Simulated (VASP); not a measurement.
VASP runs on Al2MgGe2 (space group P-3m1) share one base input (PBE GGA, plane waves, VASP's PBE PAW potentials (set 64)) and change the settings named in each case.

### POSCAR
```
Mg(AlGe)2
1
    4.0935600000     0.0000000000     0.0000000000
   -2.0467800000     3.5451270000     0.0000000000
    0.0000000000     0.0000000000     6.7541200000
Mg Al Ge
1 2 2
Direct
  0.0000000000   0.0000000000   0.0000000000
  0.6666670000   0.3333330000   0.3675900000
  0.3333330000   0.6666670000   0.6324100000
  0.6666670000   0.3333330000   0.7569500000
  0.3333330000   0.6666670000   0.2430500000
```

INCAR:
```
SYSTEM  =  Mg(AlGe)2
PREC  =  Accurate; ENCUT  =  400; LREAL  =  .False.
LASPH  =  .True.
EDIFF  =  1E-6; NELM  =  100; ALGO  =  Normal
LMAXMIX  =  4
ISMEAR  =  1; SIGMA  =  0.1
GGA  =  PE
ISIF  =  2
LWAVE  =  .False.; LCHARG  =  .False.
```

### KPOINTS
```
Automatic mesh
0
Gamma
8 8 4
0 0 0
```

POTCAR, in this order: Mg Al Ge_d (PBE.64 set). Program: vasp_std.

| change | E(σ→0) (eV/atom) | pressure (GPa) | plane waves |
|---|---|---|---|
| base run | -3.6879 | 1.81 | 1810 |
| ENCUT = 250 | -3.6484 | -6.94 | 892 |
| ENCUT = 350 | -3.6881 | 1.94 | 1472 |
| ENCUT = 500 | -3.6879 | 1.94 | 2539 |
| ENCUT = 550 | -3.6880 | 1.98 | 2888 |
| ENCUT = 600 | -3.6881 | 1.97 | 3297 |
| ENCUT = 650 | -3.6880 | 1.96 | 3730 |
| ENCUT = 700 | -3.6880 | 1.96 | 4141 |

Left out are runs that ran out of time, are held back, or changed the cell or the kind of run, fixed moments of cells without a moment, rows past the twelfth, gaps on odd meshes, pressures of charged cells and columns that move by less than the noise.

The structure comes from a computed database's Al2MgGe2 entry (P-3m1); how it stands against other phases isn't given here. The cell was not relaxed at this level, forces remain on its atoms.
